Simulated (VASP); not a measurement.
VASP runs on LiI (rock salt) share one base input (PBE GGA, plane waves, VASP's PBE PAW potentials (set 64)) and change the settings named in each case.

File KPOINTS:
```
Automatic mesh
0
Gamma
7 7 7
0 0 0
```

### INCAR
```
SYSTEM  =  LiI
PREC  =  Accurate; ENCUT  =  520; LREAL  =  F
LASPH  =  T
EDIFF  =  1E-6; NELM  =  100; ALGO  =  Normal
LMAXMIX  =  4
ISMEAR  =  0; SIGMA  =  0.05
GGA  =  PE
ISIF  =  2
LWAVE  =  F; LCHARG  =  F
```

**POSCAR**
```
LiI
1
    0.0000000000     3.0100000000     3.0100000000
    3.0100000000     0.0000000000     3.0100000000
    3.0100000000     3.0100000000     0.0000000000
Li I
1 1
Direct
  0.0000000000   0.0000000000   0.0000000000
  0.5000000000   0.5000000000   0.5000000000
```

POTCAR, in this order: Li_sv I (PBE.64 set). Program: vasp_std.

| change | E(σ→0) (eV/atom) | −TS (eV) |
|---|---|---|
| base run | -2.9154 | 0.0000 |
| NELECT = 9.5 | -3.3775 | -0.0025 |
| NELECT = 9.9 | -3.0178 | -0.0021 |
| NELECT = 9.98 | -2.9363 | -0.0010 |
| NELECT = 10.02 | -2.8506 | -0.0005 |
| NELECT = 10.1 | (withheld) | -0.0016 |
| NELECT = 10.5 | (withheld) | -0.0018 |

Task: Some entries are withheld; supply them.

Result: 
- NELECT = 10.1, E(σ→0) (eV/atom): -2.5862
- NELECT = 10.5, E(σ→0) (eV/atom): -1.2295

Charged cells carry a uniform compensating background. Their energies are uncorrected and depend on the arbitrary zero of the average electrostatic potential, so differences between charges are not ionization energies or electron affinities. The small −TS terms of the charged cells depend on the k-mesh and smearing. Unless said otherwise, spin-orbit coupling is left out, though it shifts the bands of the heavy elements here.

Left out are runs that ran out of time, are held back, or changed the cell or the kind of run, fixed moments of cells without a moment, rows past the twelfth, gaps on odd meshes, pressures of charged cells and columns that move by less than the noise.

The compound is LiI in the rock salt structure. The cell was not relaxed at this level.
